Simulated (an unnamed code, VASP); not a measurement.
## Ni2SeS: VASP beside the unnamed code

Wanted: the spread between two codes on one cell, functional and k mesh. The cell is invented: As first built, before any earlier steps moved the atoms (in the runner's words): it takes the MgS structure with some of its atoms replaced by other elements, volume scaled by an estimate. It may not be a known or stable phase. The cell is taken from a series of VASP runs on this material, whose earlier steps may have relaxed, scaled or displaced it; both programs get it as it stands.

Main program and level: unnamed code; plane waves, with VASP 6.6.1 beside it; relaxation of cell and atoms at revPBE with D4.

## Step 1: Set-up

The structure is tetragonal, space group P4/mmm (No. 123). Conventional cell: a = 3.408 Å, b = 3.408 Å, c = 4.736 Å, α = 90.00°, β = 90.00°, γ = 90.00°. Se has 6 Ni at 2.37 to 2.41 Å nearest. Ni has 2 Se at 2.37 Å and 4 S at 2.41 Å nearest. Nearest to Ni lie 2 S at 2.37 Å and 4 Se at 2.41 Å. Nearest to S lie 6 Ni at 2.37 to 2.41 Å. As first built, before any earlier steps moved the atoms (in the runner's words): sites of the MgS structure (space group 225) filled with other elements, volume scaled by an estimate. Farther neighbours and most contacts between anions are not listed.

## Step 2: unnamed code: relaxation of cell and atoms, revPBE with D4

The unnamed code runs on its default PAW (the set named soft_2) files.

The relaxed volume is the usual yardstick between codes: its relative difference is about their pressure difference at one cell divided by the bulk modulus.

Contents of input.yaml:

```yaml
crystal:
  lattice:
    - [3.4080245807, 0.0, 0.0]
    - [0.0, 3.4080245807, 0.0]
    - [0.0, 0.0, 4.7355174113]
  atoms:
    - { symbol: Se, position: [0.5, 0.5, 0.0] }
    - { symbol: Ni, position: [0.5, 0.5, 0.5], spin: 1.0 }
    - { symbol: Ni, position: [0.0, 0.0, 0.0], spin: 1.0 }
    - { symbol: S, position: [0.0, 0.0, 0.5] }
hamiltonian:
  xc: revpbe
  pseudopotentials: { kind: paw }
  dispersion: d4
magnetization:
  spin_polarized: true
kpoints:
  mp_grid: { grid: [6, 6, 4] }
scf:
  occupations: { method: gaussian, width: 0.05 }
relax:
  f_tol: 0.01
  max_steps: 60
  cell: { stress_tol: 0.05 }
output:
  forces: true
  stress: true
  write_density: true
  write_potential: true
  elf: true
  volumetric_format: npy
```

Launch:

```console
dft run input.yaml --threads 4 --pin off --max-ram 9216MiB --backend cpu --events-out ev --progress --plain --runs-dir out
```

Numbers of over 12 decimals in the logs are rounded to 6 here.

Log:

```text
Engine: dft, aarch64-unknown-linux-gnu
Pseudopotentials: kind: paw
Pseudopotential: Se, paw, valence charge 16, recommended cutoff 420 eV (normal), Se.paw
Pseudopotential: Ni, paw, valence charge 18, recommended cutoff 420 eV (normal), Ni.paw
Pseudopotential: S, paw, valence charge 6, recommended cutoff 420 eV (normal), S.paw
Functional definition: revPBE
  parameter kappa = 1.245
  parameter beta = 0.066725
  exchange = pbe_x(kappa = kappa, mu = beta*pi^2/3)
  correlation = pbe_c(beta = beta)
Crystal: 4 atoms, lattice volume = 55.001 Å³
Basis set: ecut = 420 eV, 1059 PW (Γ), exchange–correlation on 48×48×64 points (8 copies of the dense FFT grid, shifted against one another)
Bands: 36, of which v1, the nominal top of the filled ones, is band 29 counted from 1 (28 counted from 0)
Symmetry: 16 space group operations
Space group: P4/mmm (ITA 123), of the structure as read, at distance tolerance 3.8e-5 Å
Magnetic group: BNS 123.339 (UNI 999), of the structure as read, at distance tolerance 3.8e-5 Å
k-points: 30 of 144
Non-local potential: Se, projectors of the file, l = 0: 2, l = 1: 2, l = 2: 3, l = 3: 1
Non-local potential: Ni, projectors of the file, l = 0: 3, l = 1: 2, l = 2: 3, l = 3: 1
Non-local potential: S, projectors of the file, l = 0: 2, l = 1: 2, l = 2: 2
PAW form: soft (Blöchl's): semilocal exchange-correlation on the pseudo side does not see the compensation charge
PAW frozen core: Se, regenerated for the run's functional, and the local potential with it (the file was generated under x = pbe(κ = 0.804, μ = 0.219515), c = pbe(β = 0.066725))
PAW frozen core: Ni, regenerated for the run's functional, and the local potential with it (the file was generated under x = pbe(κ = 0.804, μ = 0.219515), c = pbe(β = 0.066725))
PAW frozen core: S, regenerated for the run's functional, and the local potential with it (the file was generated under x = pbe(κ = 0.804, μ = 0.219515), c = pbe(β = 0.066725))
PAW one-centre angular grid: Se, 590 points (default); XC on 64 Gauss nodes
PAW one-centre angular grid: Ni, 590 points (default); XC on 64 Gauss nodes
PAW one-centre angular grid: S, 110 points (default); XC on 64 Gauss nodes
Initial density: superposition of atomic densities (chi_scale 0.1, normalization cell)
Starting moments: Σ|m| = 2 μB on 2 of 4 sites
Initial wavefunctions: pseudopotential atomic-orbital guess
Functional: x = revpbe(κ = 1.245, μ = 0.219515), c = pbe(β = 0.066725)
iter 1 solved again at ethr=8.62e-4 eV; its pass at ethr=3.10e-3 eV (dr2=5.00e-1 eV) is discarded
SCF iter   1: F=—  HF=-18064.476323 eV  |F-HF|=—  |Δ(HF+E_count)|=         —  Δρ=4.27e-2 (↑1.65e-2 ↓4.27e-2)  dr2=4.97e-1  dr2_m=1.57e-1  M=1.640 μB ∫|m|=1.649 μB  β_m=0.30  ethr=8.62e-4  ⟨swp⟩=1.2  Hψ=10239  notcnv=0
Mixer restart at iter 1: flushing history
preconditioner: auto → Kerker (q_TF=auto, 2.753 Å⁻¹)  [metal: Δε(μ)=0.008 eV  Ē_g=8.953 eV  σ=0.050 eV  W_gap=0.09  n_scr=20 (ndim 8)  ℏωp=28.3 eV  f_vac=0.000  D(μ)=2.67/eV (n_scr^D=28)]
spin=Collinear: Kerker preconditioning applied to the charge; magnetization (m = ρ↑ − ρ↓) channel mixes plain (no charge-response kernel on spin).
SCF iter   2: F=—  HF=-18065.856574 eV  |F-HF|=—  |Δ(HF+E_count)|=    1.38e0  Δρ=3.85e-2 (↑1.18e-2 ↓3.85e-2)  dr2=4.62e-1  dr2_m=1.62e-1  M=1.516 μB ∫|m|=1.522 μB  β_m=0.65  ethr=8.57e-4  ⟨swp⟩=2.0  Hψ=2713  notcnv=0
preconditioner: auto → Resta (q_TF=auto, 2.753 Å⁻¹)  ε∞=10.8  [insulator: Δε(μ)=0.058 eV  Ē_g=9.050 eV  σ=0.050 eV  W_gap=0.51  n_scr=20 (ndim 8)  ℏωp=28.3 eV  f_vac=0.000  D(μ)=1.64/eV (n_scr^D=14)  ε∞_Penn≈10.8]
spin=Collinear: Resta preconditioning applied to the charge; magnetization (m = ρ↑ − ρ↓) channel mixes plain (no charge-response kernel on spin).
SCF iter   3: F=—  HF=-18067.969828 eV  |F-HF|=—  |Δ(HF+E_count)|=    2.11e0  Δρ=2.31e-2 (↑1.47e-2 ↓2.31e-2)  dr2=1.58e-1  dr2_m=1.59e-1  M=1.167 μB ∫|m|=1.172 μB  β_m=0.82  ethr=7.96e-4  ⟨swp⟩=3.0  Hψ=4509  notcnv=0  defer=62
SCF iter   4: F=—  HF=-18068.566577 eV  |F-HF|=—  |Δ(HF+E_count)|=         —  Δρ=6.22e-2 (↑1.71e-2 ↓6.22e-2)  dr2=1.41e0  dr2_m=6.01e-1  M=0.451 μB ∫|m|=0.463 μB  β_m=0.82  ethr=2.72e-4  ⟨swp⟩=3.0  Hψ=4634  notcnv=0  defer=121
Mixer restart at iter 4: flushing history
SCF iter   5: F=—  HF=-18069.442183 eV  |F-HF|=—  |Δ(HF+E_count)|=   8.76e-1  Δρ=6.69e-2 (↑6.69e-2 ↓4.81e-2)  dr2=4.09e0  dr2_m=7.70e-2  M=0.362 μB ∫|m|=0.370 μB  β_m=0.64  ethr=2.72e-4  ⟨swp⟩=4.2  Hψ=5501  notcnv=0  defer=123
SCF iter   6: F=—  HF=-18068.411297 eV  |F-HF|=—  |Δ(HF+E_count)|=    1.03e0  Δρ=1.25e-2 (↑1.25e-2 ↓4.10e-3)  dr2=2.60e-2  dr2_m=2.95e-2  M=0.326 μB ∫|m|=0.329 μB  β_m=0.73  ethr=2.72e-4  ⟨swp⟩=4.2  Hψ=5533  notcnv=0  defer=127
SCF iter   7: F=—  HF=-18068.436629 eV  |F-HF|=—  |Δ(HF+E_count)|=   2.53e-2  Δρ=1.55e-2 (↑1.19e-2 ↓1.55e-2)  dr2=2.10e-1  dr2_m=2.44e-2  M=0.213 μB ∫|m|=0.217 μB  β_m=0.50  ethr=4.48e-5  ⟨swp⟩=2.9  Hψ=4811  notcnv=0  defer=127  recentre
SCF iter   8: F=—  HF=-18068.402423 eV  |F-HF|=—  |Δ(HF+E_count)|=   3.42e-2  Δρ=5.65e-3 (↑5.65e-3 ↓1.92e-3)  dr2=6.54e-3  dr2_m=5.91e-3  M=0.218 μB ∫|m|=0.220 μB  β_m=0.75  ethr=4.48e-5  ⟨swp⟩=2.7  Hψ=4217  notcnv=0  defer=127
[...]
SCF iter  21: F=—  HF=-18068.403174 eV  |F-HF|=—  |Δ(HF+E_count)|=   4.39e-9  Δρ=1.73e-6 (↑1.73e-6 ↓1.12e-6)  dr2=1.46e-9  dr2_m=6.91e-10  M=0.036 μB ∫|m|=0.036 μB  β_m=0.86  ethr=2.65e-12  ⟨swp⟩=2.8  Hψ=4304  notcnv=0  defer=125
SCF iter  22: F=—  HF=-18068.403174 eV  |F-HF|=—  |Δ(HF+E_count)|=   1.05e-9  Δρ=7.63e-7 (↑7.63e-7 ↓7.47e-7)  dr2=4.59e-10  dr2_m=1.67e-10  M=0.036 μB ∫|m|=0.036 μB  β_m=0.91  ethr=2.52e-12  ⟨swp⟩=2.3  Hψ=3951  notcnv=0  defer=125
SCF iter  23: F=-18068.403174 eV  HF=-18068.403174 eV  |F-HF|=3.27e-10  |Δ(HF+E_count)|=  3.13e-10  Δρ=4.64e-7 (↑3.85e-7 ↓4.64e-7)  dr2=3.46e-10  dr2_m=2.32e-12  M=0.035 μB ∫|m|=0.036 μB  ethr=1.00e-12  ⟨swp⟩=4.6  Hψ=12002  notcnv=0
SCF 1 converged in 23 iterations: F = -18068.403174 eV  dr2 = 3.46e-10
  greatest PAW one-centre occupation: 1.001 electrons in one spin orbital (limit 2), on the Ni atom at site 2 (counted from 0), in its partial waves of l = 1
relax step   1: F+E_penalty+E_count = -18068.40317403 eV  Δ(F+E_penalty+E_count) = +0.000e0 eV  max|allowed force component| = 9.962e-28 eV/Å  Δτ_max = 0.0000 Å  P = -0.084 GPa  Ω = 55.001 Å³  (23 SCF iters, dr2 threshold 1.00e-7 eV, accepted)
[...]
relax step   2: F+E_penalty+E_count = -18068.40376226 eV  Δ(F+E_penalty+E_count) = -5.882e-4 eV  max|allowed force component| = 7.179e-29 eV/Å  Δτ_max = 0.0000 Å  P = -0.025 GPa  Ω = 54.971 Å³  energy of the carried Pulay correction = +8.757e-6 eV  (19 SCF iters, dr2 threshold 4.00e-7 eV, accepted)
[...]
relax step   3: F+E_penalty+E_count = -18068.40434056 eV  Δ(F+E_penalty+E_count) = -5.783e-4 eV  max|allowed force component| = 1.928e-29 eV/Å  Δτ_max = 0.0000 Å  P = -0.107 GPa  Ω = 54.987 Å³  energy of the carried Pulay correction = +3.521e-6 eV  (13 SCF iters, dr2 threshold 4.00e-7 eV, accepted)
[...]
relax step   4: F+E_penalty+E_count = -18068.40436675 eV  Δ(F+E_penalty+E_count) = -2.620e-5 eV  max|allowed force component| = 5.364e-29 eV/Å  Δτ_max = 0.0000 Å  P = +0.100 GPa  Ω = 54.906 Å³  energy of the carried Pulay correction = +2.723e-5 eV  (11 SCF iters, dr2 threshold 4.59e-8 eV, accepted)
[...]
relax step   5: F+E_penalty+E_count = -18068.40436759 eV  Δ(F+E_penalty+E_count) = -8.303e-7 eV  max|allowed force component| = 1.450e-29 eV/Å  Δτ_max = 0.0000 Å  P = -0.000 GPa  Ω = 54.946 Å³  energy of the carried Pulay correction = +1.570e-5 eV  (8 SCF iters, dr2 threshold 2.69e-8 eV, accepted)
[...]
relax step   6: F+E_penalty+E_count = -18068.40432235 eV  Δ(F+E_penalty+E_count) = +4.523e-5 eV  max|allowed force component| = 7.211e-30 eV/Å  Δτ_max = 0.0000 Å  P = +0.003 GPa  Ω = 54.946 Å³  stress off target by 3.79e-3 GPa  SCF on the basis re-selected at this cell (its energy is not comparable with the rows above)  (12 SCF iters)
basis re-selected at this cell: Δ(F+E_penalty+E_count) = +4.523e-5 eV, ΔP = +0.003 GPa vs the last step (what re-selecting the basis moved, of the pressure what is left beyond the Pulay correction that the steps carried, after the strain that the cell walked since its last selection, with what the two solves' SCF thresholds leave and, on support functions, any second-order correction that the steps lacked; it is no m [...]
SCF converged after 12 iterations
Magnetization: 0.1285 μB (29.0642 up, 28.9358 down)
Absolute magnetization: 0.1285 μB (∫|ρ↑−ρ↓|, with the PAW one-centre terms)
Spin contamination: 0.0008 ħ² per cell (⟨S²⟩ above its minimum at these occupations)
Per-site moments (μB) at R_I (Å): [(0.012102, 0.981084), (0.027180, 0.981084), (0.067334, 0.981084), (0.00764302, 0.981084)]
Free energy (F): -18068.404322 eV
Harris-Foulkes:  -18068.404322 eV  (|F-HF|=0.00e0)
Internal energy: -18068.398796 eV  (E = F + TS)
E sigma→0 (E₀):  -18068.401559 eV
Entropy (-TS):   -0.005526 eV (-1.382 meV/atom)
Fermi energy:    14.559333 eV
--- Per-component energies (eV) ---
  E_band       = -951.900858
  E_kinetic    = 795.734559
  E_local      = -10411.822165  (includes V_loc(G=0)·N_el)
  E_nonlocal   = 717.617926
  E_hartree    = 4603.749675
  E_xc         = -371.396503
  E_vxc        = -404.749823  (∫ρ·V_xc dr)
  E_paw        = -5796.828811  (= ΣΔE_a)
  E_vpaw       = -856.181374  (= ΣTr[D̂ρ^β])
  E_aug_tail   = 0.000580  (compensation charges beyond the density's cutoff)
  E_ewald      = -7601.600023
  E_disp       = -3.566126  (pairwise vdW)
  E_core_change = -0.287908  (= ΣΔE_core)
  E_smearing   = -0.005526  (= −TS)
  E_closure    = -0.000000  (closes the sum)
  Σ components = -18068.404322   (vs F -18068.404322, Δ=0.00e0)
--- Forces (eV/Å), atoms counted from 1 ---
  atom   1  Se    -0.00000000     0.00000000     0.00000000
  atom   2  Ni     0.00000000    -0.00000000     0.00000000
  atom   3  Ni     0.00000000     0.00000000     0.00000000
  atom   4  S      0.00000000     0.00000000     0.00000000
  max |Σ_I F_I| component: 9.02e-30 eV/Å
--- Stress (GPa, compression-positive) ---
        0.003786      -0.000000       0.000000
       -0.000000       0.003786       0.000000
        0.000000       0.000000      -0.000062
  P = ⅓ Tr σ = 0.0025 GPa (0.025 kbar)
--- Band table (eV; the first three rows and the last of 60) ---
  k-point 0 ↑: bands = [... 25 lower, 13.2430, 13.2430, 13.6684, 13.6901, 13.7777, 13.7777, 16.2419, 19.4458, ... 3 higher]
  k-point 1 ↑: bands = [... 25 lower, 13.4371, 13.4371, 13.9592, 13.9592, 14.1272, 14.2353, 16.8949, 20.9934, ... 3 higher]
  k-point 2 ↑: bands = [... 25 lower, 13.7092, 13.7092, 13.9968, 13.9968, 14.4320, 14.4455, 19.6078, 19.7250, ... 3 higher]
  k-point 29 ↓: bands = [... 25 lower, 13.2654, 13.3955, 13.4240, 13.5319, 13.5467, 13.6636, 20.4926, 21.2977, ... 3 higher]
--- Relaxed structure (5 steps of the walk, 5 accepted, 1 SCFs on fresh bases) ---
  F+E_penalty+E_count = -18068.40432235 eV   max|allowed force component| = 7.211e-30 eV/Å   (the final SCF, on the basis selected at the relaxed cell)
  cell:  # Å, volume = 54.9456 Å³
    - [3.398680, 0, 0]
    - [0, 3.398680, 0]
    - [0, 0, 4.756770]
  atoms:
    - { symbol: Se, position: [0.5, 0.5, 0] }
    - { symbol: Ni, position: [0.5, 0.5, 0.5] }
    - { symbol: Ni, position: [0, 0, 0] }
    - { symbol: S, position: [0, 0, 0.5] }
```

Run time: 18 s. Hardware: 4 threads of Arm Neoverse V2, shared host; peak memory 0.46 GiB; 68 s of CPU time.

(Continued in part 2 of 2.)

[Lines on the potential files, build, host, timing and source positions are cut from VASP's logs without a mark.]

[Logs are printed without paths, hosts, clocks, repeated set-up lines and the standing remarks that a program may print on its own settings, such as how far it seeks lower states.]

[Hosts, paths, dates, database ids (printed as entryN), source tags and the programs' standing remarks are cut or masked in the printed files.]
